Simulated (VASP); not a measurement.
Calculation: vdW-DF-cx, VASP's PBE PAW potentials (set 64) (plane waves; VASP 6.6.1).

VASP input:

**KPOINTS**
```
K-points
0
Gamma
5 5 3
```

INCAR:
```
SYSTEM=Mg3Sb2
PREC=Accurate; ENCUT=520; LREAL=F
LASPH=T
EDIFF=1E-6; NELM=100; ALGO=Normal
LMAXMIX=4
ISMEAR=0; SIGMA=0.05
GGA=CX; LUSE_VDW=T; AGGAC=0.0
IBRION=2; NSW=60; ISIF=3
EDIFFG=-0.02
LWAVE=F; LCHARG=F
```

**POSCAR**
```
Mg3Sb2
1
    2.2879578769    -3.9628594488    -0.0000000000
    2.2879578769     3.9628594488     0.0000000000
    0.0000000000    -0.0000000000     7.1396533510
Mg Sb
3 2
Direct
  1.0000000000   0.0000000000   0.0000000000
  0.3333330000   0.6666670000   0.6338675359
  0.6666670000   0.3333330000   0.3661324641
  0.3333330000   0.6666670000   0.2244621898
  0.6666670000   0.3333330000   0.7755378102
```

POTCAR, in this order: Mg Sb (PBE.64 set). Program: vasp_std.

Question: What does the run give for the energy per atom (σ→0), volume per atom?

Answer: 
- energy per atom (σ→0) = -1.424 eV/atom
- volume per atom = 26.11 Å³/atom

File OSZICAR:
```
...
DAV:   3    -0.711963627070E+01    0.30022E-04   -0.90105E-05   352   0.471E-02    0.382E-03
DAV:   4    -0.711963639538E+01   -0.12468E-06   -0.44645E-06   304   0.136E-02
   5 F= -.71196364E+01 E0= -.71195840E+01  d E =-.442165E-03
       N       E                     dE             d eps       ncg     rms          rms(c)
DAV:   1    -0.711972002962E+01   -0.83759E-04   -0.56080E-04   312   0.159E-01    0.722E-03
DAV:   2    -0.711972084091E+01   -0.81129E-06   -0.27415E-05   328   0.347E-02    0.432E-03
DAV:   3    -0.711972016971E+01    0.67120E-06   -0.17341E-06   228   0.829E-03
   6 F= -.71197202E+01 E0= -.71196733E+01  d E =-.837743E-04
```

The compound is Mg3Sb2 in the a-la2o3 structure. This run relaxes it. Symmetry was kept, so distortions that lower it aren't found. The start is the result of an earlier pass.
